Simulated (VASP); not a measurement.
Computed with PBEsol GGA, VASP's PBE PAW potentials (set 64) (plane waves; VASP).

The input files of a VASP run:

### KPOINTS
```
Automatic
0
G
  6 6 6
0 0 0
```

**INCAR**
```
LWAVE=F
PREC=Accurate
ENCUT=300   ! plane-wave cut-off (eV)
ISIF=2
ALGO=Normal
GGA=PS
LASPH=T
SIGMA=0.272
SYSTEM=BiSb
ISMEAR=0   ! Gaussian
LREAL=F
LMAXMIX=4   ! l cut-off of mixed one-centre charges
EDIFF=1E-6   ! SCF stop (eV)
NELM=100   ! most electronic steps
LCHARG=F
```

### POSCAR
```
BiSb
4.7339560
  0.4702821488   0.2715175215   0.8397099593
 -0.4702821488   0.2715175215   0.8397099593
  0.0000000000  -0.5430350430   0.8397099593
Sb Bi
1 1
Cartesian
 -0.0233005993   0.0000217214   1.9525666521
  0.0233005993  -0.0000217214   0.5665304771
```

POTCAR, in this order: Sb Bi_d (PBE.64 set). Program: vasp_std.

The resulting files:

### OSZICAR
```
       N       E                     dE             d eps       ncg     rms          rms(c)
DAV:   1     0.125810212345E+03    0.12581E+03   -0.76560E+03  3152   0.962E+02
DAV:   2    -0.869405217129E+00   -0.12668E+03   -0.12516E+03  3598   0.288E+02
DAV:   3    -0.856395088516E+01   -0.76945E+01   -0.76612E+01  3874   0.845E+01
DAV:   4    -0.872208182689E+01   -0.15813E+00   -0.15807E+00  4350   0.141E+01
DAV:   5    -0.872407128168E+01   -0.19895E-02   -0.19894E-02  3900   0.116E+00    0.223E+00
DAV:   6    -0.868753329327E+01    0.36538E-01   -0.82095E-02  3928   0.220E+00    0.129E+00
DAV:   7    -0.868081497926E+01    0.67183E-02   -0.22744E-02  3580   0.102E+00    0.526E-01
DAV:   8    -0.868012224542E+01    0.69273E-03   -0.31708E-03  4156   0.435E-01    0.581E-02
DAV:   9    -0.868011299695E+01    0.92485E-05   -0.22567E-04  3808   0.117E-01    0.216E-02
DAV:  10    -0.868011506578E+01   -0.20688E-05   -0.29915E-05  3406   0.480E-02    0.467E-03
DAV:  11    -0.868011546164E+01   -0.39586E-06   -0.56642E-06  3706   0.234E-02
   1 F= -.86801155E+01 E0= -.86763657E+01  d E =-.749946E-02
```

**OUTCAR**
```
------------------------ aborting loop because EDIFF is reached ----------------------------------------
  FORCE on cell =-STRESS in cart. coord.  units (eV):
  Direction    XX          YY          ZZ          XY          YZ          ZX
  --------------------------------------------------------------------------------------
  Total        0.7925089      0.4533471      0.3359452      1.1684982     -0.2772164     -1.6729790
  in kB       18.6039497     10.6422105      7.8862315     27.4302052     -6.5075868    -39.2727669
  external PRESSURE =      12.3774639 kB  Pullay stress =       0.0000000 kB
  volume of cell :       68.25
      direct lattice vectors                 reciprocal lattice vectors
     2.226295000  1.285352000  3.975150000     0.224588386  0.129666167  0.083854278
    -2.226295000  1.285352000  3.975150000    -0.224588386  0.129666167  0.083854278
     0.000000000 -2.570704000  3.975150000     0.000000000 -0.259332333  0.083854278
 POSITION                                       TOTAL-FORCE (eV/Angst)
 -----------------------------------------------------------------------------------
     -0.11030      0.00010      9.24336         1.078996      0.219952     -1.232476
      0.11030     -0.00010      2.68193        -1.078996     -0.219952      1.232476
 -----------------------------------------------------------------------------------
    total drift:                                0.000282      0.000516     -0.000645
  FREE ENERGIE OF THE ION-ELECTRON SYSTEM (eV)
  ---------------------------------------------------
  free  energy   TOTEN  =        -8.6801154616 eV

  energy  without entropy=       -8.6726159968  energy(sigma->0) =       -8.67636573
```
(Selected blocks of OUTCAR.)

At this cut-off the stress carries a Pulay error, which pulls relaxed volumes low.

The structure comes from a computed database's BiSb entry, with the atoms displaced off their sites on purpose, which breaks the symmetry and gives the large forces; how the entry stands against other phases isn't given here. The cell was not relaxed at this level. The run is one of a series of settings (GGA = PS, POTCAR Sb Bi_d (PBE.64 set) against the base run), some of them coarse on purpose.
